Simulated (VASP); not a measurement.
Output of a VASP run:

OSZICAR:
```
       N       E                     dE             d eps       ncg     rms          rms(c)
DAV:   1     0.127579289057E+03    0.12758E+03   -0.10046E+04   448   0.137E+03
DAV:   2    -0.141567692076E+02   -0.14174E+03   -0.13912E+03   478   0.362E+02
DAV:   3    -0.261981202232E+02   -0.12041E+02   -0.11976E+02   582   0.992E+01
DAV:   4    -0.264216471848E+02   -0.22353E+00   -0.22339E+00   526   0.148E+01
DAV:   5    -0.264259599097E+02   -0.43127E-02   -0.43126E-02   562   0.219E+00    0.513E+00
DAV:   6    -0.222363800535E+02    0.41896E+01   -0.50104E+00   448   0.178E+01    0.236E+00
DAV:   7    -0.213286860975E+02    0.90769E+00   -0.15890E+00   448   0.133E+01    0.319E+00
DAV:   8    -0.212047155713E+02    0.12397E+00   -0.44058E-01   448   0.568E+00    0.162E+00
DAV:   9    -0.212562699853E+02   -0.51554E-01   -0.21318E-01   448   0.448E+00    0.141E+00
DAV:  10    -0.211210244881E+02    0.13525E+00   -0.20778E-01   448   0.599E+00    0.413E-01
DAV:  11    -0.211219149248E+02   -0.89044E-03   -0.44230E-03   574   0.676E-01    0.346E-01
DAV:  12    -0.211555142313E+02   -0.33599E-01   -0.17723E-02   448   0.174E+00    0.152E-01
DAV:  13    -0.212206024459E+02   -0.65088E-01   -0.66153E-02   448   0.323E+00    0.113E-01
DAV:  14    -0.212199659465E+02    0.63650E-03   -0.16154E-03   460   0.424E-01    0.968E-02
DAV:  15    -0.212200423126E+02   -0.76366E-04   -0.14746E-04   526   0.152E-01    0.517E-02
DAV:  16    -0.212203742204E+02   -0.33191E-03   -0.45109E-04   448   0.221E-01    0.421E-02
DAV:  17    -0.212204400874E+02   -0.65867E-04   -0.38100E-04   448   0.244E-01    0.864E-02
DAV:  18    -0.212205245268E+02   -0.84439E-04   -0.67530E-05   448   0.959E-02    0.597E-02
DAV:  19    -0.212205162404E+02    0.82864E-05   -0.32013E-06   496   0.206E-02    0.384E-02
DAV:  20    -0.212205324825E+02   -0.16242E-04   -0.46610E-06   448   0.263E-02    0.137E-02
DAV:  21    -0.212205285994E+02    0.38830E-05   -0.88624E-07   448   0.132E-02    0.926E-03
DAV:  22    -0.212205296205E+02   -0.10211E-05   -0.73162E-07   448   0.119E-02    0.490E-03
DAV:  23    -0.212205270905E+02    0.25300E-05   -0.25919E-07   460   0.532E-03    0.549E-03
DAV:  24    -0.212205279231E+02   -0.83260E-06   -0.30728E-08   290   0.197E-03    0.392E-03
DAV:  25    -0.212205278279E+02    0.95283E-07   -0.74339E-08   320   0.281E-03
   1 F= -.21220528E+02 E0= -.21220528E+02  d E =-.302018E-12
```

OUTCAR:
```
------------------------ aborting loop because EDIFF is reached ----------------------------------------
  FORCE on cell =-STRESS in cart. coord.  units (eV):
  Direction    XX          YY          ZZ          XY          YZ          ZX
  --------------------------------------------------------------------------------------
  Total       -0.7507918     -0.7507918     -0.7507918      0.0000000      0.0000000      0.0000000
  in kB      -16.7186269    -16.7186269    -16.7186269      0.0000000      0.0000000      0.0000000
  external PRESSURE =     -16.7186269 kB  Pullay stress =       0.0000000 kB
  volume of cell :       71.95
      direct lattice vectors                 reciprocal lattice vectors
     0.000000000  3.301159374  3.301159374    -0.151461939  0.151461939  0.151461939
     3.301159374  0.000000000  3.301159374     0.151461939 -0.151461939  0.151461939
     3.301159374  3.301159374  0.000000000     0.151461939  0.151461939 -0.151461939
 POSITION                                       TOTAL-FORCE (eV/Angst)
 -----------------------------------------------------------------------------------
      1.65058      1.65058      1.65058         0.000000      0.000000      0.000000
      4.95174      4.95174      4.95174        -0.000000     -0.000000     -0.000000
      0.00000      0.00000      0.00000         0.000000      0.000000      0.000000
 -----------------------------------------------------------------------------------
    total drift:                                0.000000      0.000000      0.000000
  FREE ENERGIE OF THE ION-ELECTRON SYSTEM (eV)
  ---------------------------------------------------
  free  energy   TOTEN  =       -21.2205278279 eV

  energy  without entropy=      -21.2205278279  energy(sigma->0) =      -21.22052783
```
(Selected blocks of OUTCAR.)

POSCAR:
```
Na2S
1
    0.0000000000     3.3011593736     3.3011593736
    3.3011593736     0.0000000000     3.3011593736
    3.3011593736     3.3011593736     0.0000000000
Na S
2 1
Direct
  0.2500000000   0.2500000000   0.2500000000
  0.7500000000   0.7500000000   0.7500000000
  0.0000000000   0.0000000000   0.0000000000
```

Problem. Reconstruct the remaining input files.

Solution. One answer among several that fit: the input of the run itself, MS2 meta-GGA, plane waves, VASP's PBE PAW potentials (set 64).

KPOINTS:
```
kpoints
0
G
6 6 6
0 0 0
```

**INCAR**
```
! general
SYSTEM =Na2S
PREC   =Accurate
ENCUT  =520
LREAL  =.False.
LASPH  =.True.

! electronic loop
EDIFF  =1E-7
NELM   =100
ALGO   =Normal
LMIXTAU=.True.

! smearing
ISMEAR =0
SIGMA  =0.05

! functional
METAGGA=MS2

! ions
ISIF   =2

! output
LWAVE  =.False.
LCHARG =.False.
```

POTCAR, in this order: Na_pv S (PBE.64 set). Program: vasp_std.

The compound is Na2S in the antifluorite structure. This cell is one point of a volume scan, at 1.06 of the reference volume.
